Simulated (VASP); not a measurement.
A 71-atom supercell of GaN (wurtzite) holds N vacancy in charge state +1. It is relaxed twice with PBE, with the total moment held at 0 and at 2 μB, and each energy is then computed with HSE06 at the fixed PBE geometry. Calculation: HSE06 screened hybrid, VASP's PBE PAW potentials (set 64) (plane waves; VASP). Settings: PREC = Normal, LREAL = Auto, ISYM = 0, NELECT = 282.0, EDIFF = 1E-5, 400 eV cut-off, 1×1×1 Γ-centred mesh, Gaussian smearing of 0.050 eV, potentials Ga N.

The cell is charged, with a uniform compensating background. The supercell is sampled at Γ alone, which is coarse: total energies, pressure and levels can be off, energies of defects by several tenths of an eV.

Q: Which spin state lies lower, and by how much?

A: The state with 0 μB lies lower, by 2.95 eV.

The cell is a supercell with a defect, built from GaN (wurtzite). The cell's shape and the atoms' positions come from PBE.
